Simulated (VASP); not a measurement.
# A VASP study of MnS (Browneite) (PBEsol + U): structure first, properties next, part 2 of 10

Wanted: the relaxed cell of MnS (Browneite) and its properties. The start is a cell from a database of measured crystal structures.

VASP 6.6.1, plane waves and PAW; the level of theory is named at each step.

So far, gap on the k-mesh (eV): step 2 (magnetic order: ferromagnetic) 1.12.

**3. Magnetic order: antiferromagnetic, q = (0, 0, 1/2)**

This step: PBEsol, DFT+U (Mn d 4 eV), spin-polarised from an antiferromagnetic start; plane waves and PAW (Mn_pv, S) (VASP 6.6.1).

System of this step: MnS (Browneite). The structure is cubic, space group F-43m (No. 216). The conventional cell has a = 5.600 Å, b = 5.600 Å, c = 5.600 Å, α = 90.00°, β = 90.00°, γ = 90.00°. Nearest to Mn lie 4 S at 2.42 Å. S has 4 Mn at 2.42 Å nearest. Farther neighbours and most contacts between anions are not listed.

Next, a pattern with opposite moments, which needs a doubled cell; q is given in the reciprocal vectors of the primitive cell.

File INCAR:

```
SYSTEM = MnS
PREC = Accurate
ENCUT = 400
EDIFF = 1E-06
NELM = 100
ISMEAR = 0
SIGMA = 0.05
LREAL = .FALSE.
ALGO = Normal
GGA = PS
NBANDS = 27
ISPIN = 2
MAGMOM = 4 -4 0 0
LDAU = .TRUE.
LDAUTYPE = 2
LDAUL = 2 -1
LDAUU = 4 0
LDAUJ = 0 0
LDAUPRINT = 1
LASPH = .TRUE.
LMAXMIX = 4
LORBIT = 11
LWAVE = .FALSE.
LCHARG = .FALSE.
KPAR = 4
ISIF = 2
```

File POSCAR:

```
MnS
1.0
    0.0000000000      2.8000000000      2.8000000000
    2.8000000000      0.0000000000      2.8000000000
    5.6000000000      5.6000000000      0.0000000000
Mn S
2 2
Direct
    0.0000000000      0.0000000000      0.0000000000
    0.0000000000      0.0000000000      0.5000000000
    0.2500000000      0.2500000000      0.1250000000
    0.2500000000      0.2500000000      0.6250000000
```

File KPOINTS:

```
Automatic mesh
0
Gamma
7 7 7
0 0 0
```

The projector-augmented-wave data sets are Mn_pv and S (PBE family, release 64).

On the command line:

```bash
> mpirun -np 4 vasp_std
```

The log of the run:

```text
[banner, memory and clock lines left out]
running    4 mpi-ranks, on    1 nodes
 distrk:  each k-point on    1 cores,    4 groups
 distr:  one band on    1 cores,    1 groups

 POSCAR found type information on POSCAR MnS
 POSCAR found :  2 types and       4 ions
 [... a notice as in an earlier step ...]

 LDA part: xc-table for (Slater+PW92), standard interpolation
 POSCAR, INCAR and KPOINTS ok, starting setup
 FFT: planning ... GRIDC
 FFT: planning ... GRID_SOFT
 FFT: planning ... GRID
 WAVECAR not read
 entering main loop
       N       E                     dE             d eps       ncg     rms          rms(c)
DAV:   1     0.317187144097E+03    0.31719E+03   -0.18645E+04  5464   0.120E+03
DAV:   2    -0.130679757197E+01   -0.31849E+03   -0.30790E+03  4832   0.353E+02
DAV:   3    -0.258235887823E+02   -0.24517E+02   -0.24204E+02  5704   0.102E+02
DAV:   4    -0.264649774609E+02   -0.64139E+00   -0.63995E+00  5576   0.168E+01
DAV:   5    -0.264763247262E+02   -0.11347E-01   -0.11345E-01  5725   0.256E+00    0.148E+01
DAV:   6    -0.265528404904E+02   -0.76516E-01   -0.25025E+01  4960   0.482E+01    0.169E+01
DAV:   7    -0.273253040766E+02   -0.77246E+00   -0.31546E+00  5040   0.138E+01    0.949E+00
DAV:   8    -0.272948147333E+02    0.30489E-01   -0.30055E-01  5754   0.532E+00    0.521E+00
DAV:   9    -0.273015955942E+02   -0.67809E-02   -0.76436E-02  5249   0.244E+00    0.541E-01
DAV:  10    -0.273042910044E+02   -0.26954E-02   -0.18923E-02  5814   0.181E+00    0.385E-01
DAV:  11    -0.273048130568E+02   -0.52205E-03   -0.28480E-03  5231   0.286E-01    0.226E-01
DAV:  12    -0.273050869842E+02   -0.27393E-03   -0.34157E-04  5239   0.120E-01    0.108E-01
DAV:  13    -0.273051084966E+02   -0.21512E-04   -0.74169E-05  5617   0.756E-02    0.553E-02
DAV:  14    -0.273051231288E+02   -0.14632E-04   -0.95717E-06  5125   0.314E-02    0.212E-02
DAV:  15    -0.273051234614E+02   -0.33258E-06   -0.24004E-05  5606   0.230E-02    0.982E-03
DAV:  16    -0.273051248480E+02   -0.13867E-05   -0.14181E-06  3867   0.102E-02    0.622E-03
DAV:  17    -0.273051249128E+02   -0.64776E-07   -0.27334E-07  2700   0.394E-03
   1 F= -.27305125E+02 E0= -.27305125E+02  d E =-.173866E-25  mag=    -0.0000
```

Wall time 95 s (4 MPI ranks of AMD EPYC 7R43, shared host); peak memory 1.1 GiB; 5.9 min of CPU time.

From OUTCAR (step 3):

```text
  LATTYP: Found a trigonal (rhomboedric) cell.
 ALAT       =     6.8585712798
 COS(alpha) =     0.8333333333

 Subroutine GETGRP returns: Found  6 space group operations
 (whereof  6 operations were pure point group operations)

The static configuration has the point symmetry C_3v.

 Found     44 irreducible k-points:

   k-points           NKPTS =     44   k-points in BZ     NKDIM =     44   number of bands    NBANDS=     27

   dimension x,y,z NGX =    28 NGY =   28 NGZ =   54
   dimension x,y,z NGXF=    56 NGYF=   56 NGZF=  108

   ENCUT  =  400.0 eV  29.40 Ry    5.42 a.u.   6.46  6.46 12.91*2*pi/ulx,y,z

   NELECT =      38.0000    total number of electrons

atom =   1  type =  1  l = 2

 onsite density matrix

spin component  1

  0.9341  0.0016  0.0004  0.0016  0.0000
  0.0016  0.9341  0.0002 -0.0016 -0.0004
  0.0004  0.0002  0.9308  0.0002 -0.0000
  0.0016 -0.0016  0.0002  0.9341  0.0004
  0.0000 -0.0004 -0.0000  0.0004  0.9308

spin component  2

  0.0672 -0.0028 -0.0009 -0.0028 -0.0000
 -0.0028  0.0672 -0.0005  0.0028  0.0008
 -0.0009 -0.0005  0.0205 -0.0005  0.0000
 -0.0028  0.0028 -0.0005  0.0672 -0.0008
 -0.0000  0.0008  0.0000 -0.0008  0.0205

 occupancies and eigenvectors

  o =  0.0205  v =  0.0000  0.0000  0.0000  0.0000  0.0000  0.0206  0.0109  0.9990  0.0096 -0.0365      0.0000  0.0000  0.0000  0.0000  0.0000  0.0000  0.0000  0.0000  0.0000  0.0000
  o =  0.0205  v =  0.0000  0.0000  0.0000  0.0000  0.0000  0.0008 -0.0175  0.0365  0.0182  0.9990      0.0000  0.0000  0.0000  0.0000  0.0000  0.0000  0.0000  0.0000  0.0000  0.0000
  o =  0.0644  v =  0.0000  0.0000  0.0000  0.0000  0.0000  0.5242  0.8039 -0.0162 -0.2798  0.0193      0.0000  0.0000  0.0000  0.0000  0.0000  0.0000  0.0000  0.0000  0.0000  0.0000
  o =  0.0644  v =  0.0000  0.0000  0.0000  0.0000  0.0000 -0.6257  0.1411  0.0193 -0.7668  0.0162      0.0000  0.0000  0.0000  0.0000  0.0000  0.0000  0.0000  0.0000  0.0000  0.0000
  o =  0.0728  v =  0.0000  0.0000  0.0000  0.0000  0.0000  0.5774 -0.5774 -0.0000 -0.5774  0.0000      0.0000  0.0000  0.0000  0.0000  0.0000  0.0000  0.0000  0.0000  0.0000  0.0000
  o =  0.9307  v =  0.0658 -0.0118 -0.7826  0.0776 -0.6140  0.0000  0.0000  0.0000  0.0000  0.0000      0.0000  0.0000  0.0000  0.0000  0.0000  0.0000  0.0000  0.0000  0.0000  0.0000
  o =  0.9307  v =  0.0516  0.0828 -0.6140 -0.0312  0.7826  0.0000  0.0000  0.0000  0.0000  0.0000      0.0000  0.0000  0.0000  0.0000  0.0000  0.0000  0.0000  0.0000  0.0000  0.0000
  o =  0.9309  v =  0.5774 -0.5774  0.0000 -0.5774 -0.0000  0.0000  0.0000  0.0000  0.0000  0.0000      0.0000  0.0000  0.0000  0.0000  0.0000  0.0000  0.0000  0.0000  0.0000  0.0000
  o =  0.9357  v =  0.8091  0.3431  0.1020  0.4660  0.0089  0.0000  0.0000  0.0000  0.0000  0.0000      0.0000  0.0000  0.0000  0.0000  0.0000  0.0000  0.0000  0.0000  0.0000  0.0000
  o =  0.9357  v = -0.0709 -0.7362 -0.0089  0.6652  0.1020  0.0000  0.0000  0.0000  0.0000  0.0000      0.0000  0.0000  0.0000  0.0000  0.0000  0.0000  0.0000  0.0000  0.0000  0.0000

atom =   2  type =  1  l = 2

 onsite density matrix

spin component  1

spin component  2

  0.9341  0.0016  0.0004  0.0016  0.0000
  0.0016  0.9341  0.0002 -0.0016 -0.0004
  0.0004  0.0002  0.9308  0.0002  0.0000
  0.0016 -0.0016  0.0002  0.9341  0.0004
  0.0000 -0.0004  0.0000  0.0004  0.9308

 occupancies and eigenvectors

  o =  0.0205  v = -0.0101 -0.0206 -0.4913  0.0105  0.8706  0.0000  0.0000  0.0000  0.0000  0.0000      0.0000  0.0000  0.0000  0.0000  0.0000  0.0000  0.0000  0.0000  0.0000  0.0000
  o =  0.0205  v = -0.0179 -0.0002 -0.8706 -0.0177 -0.4913  0.0000  0.0000  0.0000  0.0000  0.0000      0.0000  0.0000  0.0000  0.0000  0.0000  0.0000  0.0000  0.0000  0.0000  0.0000
  o =  0.0644  v =  0.5699 -0.2212 -0.0176  0.7910 -0.0181  0.0000  0.0000  0.0000  0.0000  0.0000      0.0000  0.0000  0.0000  0.0000  0.0000  0.0000  0.0000  0.0000  0.0000  0.0000
  o =  0.0644  v =  0.5844  0.7857 -0.0181 -0.2013  0.0176  0.0000  0.0000  0.0000  0.0000  0.0000      0.0000  0.0000  0.0000  0.0000  0.0000  0.0000  0.0000  0.0000  0.0000  0.0000
  o =  0.0728  v =  0.5774 -0.5774 -0.0000 -0.5774 -0.0000  0.0000  0.0000  0.0000  0.0000  0.0000      0.0000  0.0000  0.0000  0.0000  0.0000  0.0000  0.0000  0.0000  0.0000  0.0000
  o =  0.9307  v =  0.0000  0.0000  0.0000  0.0000  0.0000  0.0835  0.0449 -0.9938  0.0386  0.0431      0.0000  0.0000  0.0000  0.0000  0.0000  0.0000  0.0000  0.0000  0.0000  0.0000
  o =  0.9307  v =  0.0000  0.0000  0.0000  0.0000  0.0000 -0.0036  0.0705  0.0431 -0.0741  0.9938      0.0000  0.0000  0.0000  0.0000  0.0000  0.0000  0.0000  0.0000  0.0000  0.0000
  o =  0.9309  v =  0.0000  0.0000  0.0000  0.0000  0.0000  0.5774 -0.5774  0.0000 -0.5774 -0.0000      0.0000  0.0000  0.0000  0.0000  0.0000  0.0000  0.0000  0.0000  0.0000  0.0000
  o =  0.9357  v =  0.0000  0.0000  0.0000  0.0000  0.0000  0.8090  0.3424  0.1020  0.4667  0.0090      0.0000  0.0000  0.0000  0.0000  0.0000  0.0000  0.0000  0.0000  0.0000  0.0000
  o =  0.9357  v =  0.0000  0.0000  0.0000  0.0000  0.0000 -0.0718 -0.7365 -0.0090  0.6648  0.1020      0.0000  0.0000  0.0000  0.0000  0.0000  0.0000  0.0000  0.0000  0.0000  0.0000

 E-fermi :   3.9175

 spin component 1
 k-point     1 :       0.0000    0.0000    0.0000
  band No.  band energies     occupation
    ...
     15       1.6322      1.00000
     16       1.6322      1.00000
     17       2.8554      1.00000
     18       3.5578      1.00000
     19       3.5578      1.00000
     20       5.6904      0.00000
     21       6.9127      0.00000
     22       6.9127      0.00000
     23       7.3920      0.00000
     24       8.2941      0.00000
    ...

 k-point     2 :       0.1429    0.0000    0.0000
  band No.  band energies     occupation
    ...
     15       1.2536      1.00000
     16       1.5872      1.00000
     17       2.5162      1.00000
     18       2.9550      1.00000
     19       3.3369      1.00000
     20       6.4757      0.00000
     21       6.7868      0.00000
     22       6.9026      0.00000
     23       7.3747      0.00000
     24       8.1091      0.00000
    ...

 k-point     3 :       0.2857    0.0000    0.0000
  band No.  band energies     occupation
    ...
     15       0.5523      1.00000
     16       1.4591      1.00000
     17       1.5169      1.00000
     18       2.6293      1.00000
     19       2.9004      1.00000
     20       6.2581      0.00000
     21       6.8921      0.00000
     22       6.9402      0.00000
     23       7.5066      0.00000
     24       7.7473      0.00000
    ...

 k-point     4 :       0.4286    0.0000    0.0000
  band No.  band energies     occupation
    ...
     15       0.3031      1.00000
     16       1.3091      1.00000
     17       1.3620      1.00000
     18       2.4506      1.00000
     19       2.5993      1.00000
     20       5.8121      0.00000
     21       6.5853      0.00000
     22       7.0330      0.00000
     23       7.1044      0.00000
     24       7.6169      0.00000
    ...

  Total        0.2190596      0.2190596      0.2190596     -0.3515595      0.3515595      0.3515595
  in kB        3.9970420      3.9970420      3.9970420     -6.4146845      6.4146845      6.4146845
  external PRESSURE =       3.9970420 kB  Pullay stress =       0.0000000 kB

  energy-cutoff  :      400.00
  volume of cell :       87.81
      direct lattice vectors                 reciprocal lattice vectors
     0.000000000  2.800000000  2.800000000    -0.178571429  0.178571429  0.178571429
     2.800000000  0.000000000  2.800000000     0.178571429 -0.178571429  0.178571429
     5.600000000  5.600000000  0.000000000     0.089285714  0.089285714 -0.089285714

 POSITION                                       TOTAL-FORCE (eV/Angst)
 -----------------------------------------------------------------------------------
      0.00000      0.00000      0.00000        -0.068967     -0.068967      0.068967
      2.80000      2.80000      0.00000        -0.068967     -0.068967      0.068967
      1.40000      1.40000      1.40000         0.068967      0.068967     -0.068967
      4.20000      4.20000      1.40000         0.068967      0.068967     -0.068967
 -----------------------------------------------------------------------------------
    total drift:                                0.000060      0.000060     -0.000089

  FREE ENERGIE OF THE ION-ELECTRON SYSTEM (eV)
  ---------------------------------------------------
  free  energy   TOTEN  =       -27.3051249128 eV

  energy  without entropy=      -27.3051249128  energy(sigma->0) =      -27.30512491

 total charge
# of ion       s       p       d       tot
------------------------------------------
    1        0.267   6.219   4.887  11.373
    2        0.267   6.219   4.887  11.373
    3        1.307   2.456   0.000   3.762
    4        1.307   2.456   0.000   3.762
--------------------------------------------------
tot          3.147  17.349   9.775  30.271

 magnetization (x)
# of ion       s       p       d       tot
------------------------------------------
    1        0.035   0.050   4.412   4.497
    2       -0.035  -0.050  -4.412  -4.497
    3        0.002   0.008   0.000   0.010
    4       -0.002  -0.008   0.000  -0.010
--------------------------------------------------
tot          0.000   0.000   0.000   0.000

[... 6 further parts left out ...]
```

This step gave:

| Quantity | Value |
| --- | --- |
| SCF cycles | 17 |
| electrons | 38 |
| bands | 27 |
| irreducible k-points | 44 |
| symmetry operations | 6 |
| free energy (TOTEN) | -27.31 eV |
| Fermi energy | 3.917 eV |
| pressure | 0.3997 GPa |
| conduction bottom at k | 0, 0, 0 |
| gap on the k-mesh | 2.133 eV |
| least direct gap on the k-mesh | 2.133 eV |

Spin moment in the PAW sphere by atom:

```tsv
atom	spin moment in the PAW sphere (μB)
Mn1	4.50
Mn2	-4.50
S3	0.01
S4	-0.01
```

Force by atom:

```tsv
atom	x (eV/Å)	y (eV/Å)	z (eV/Å)	size
Mn1	-0.069	-0.069	0.069	0.119
Mn2	-0.069	-0.069	0.069	0.119
S3	0.069	0.069	-0.069	0.119
S4	0.069	0.069	-0.069	0.119
```

The energy lies -40.8 meV an atom from the first pattern. The run ends antiferromagnetic with a largest moment of 4.50 μB, and the mesh shows a gap of 2.13 eV.

[end of part 2 of 10]

[Lines on the potential files, build, host, timing and source positions are cut from VASP's logs without a mark.]

[Logs are printed without paths, hosts, clocks, repeated set-up lines and the standing remarks that a program may print on its own settings, such as how far it seeks lower states.]

[Hosts, paths, dates, database ids (printed as entryN), source tags and the programs' standing remarks are cut or masked in the printed files.]

[A measured line is paired with the nearest computed mode of its activity, which favours agreement.]

[In band tables of VASP the shares of atoms and orbitals are scaled to a sum of 1 inside the atoms' spheres.]
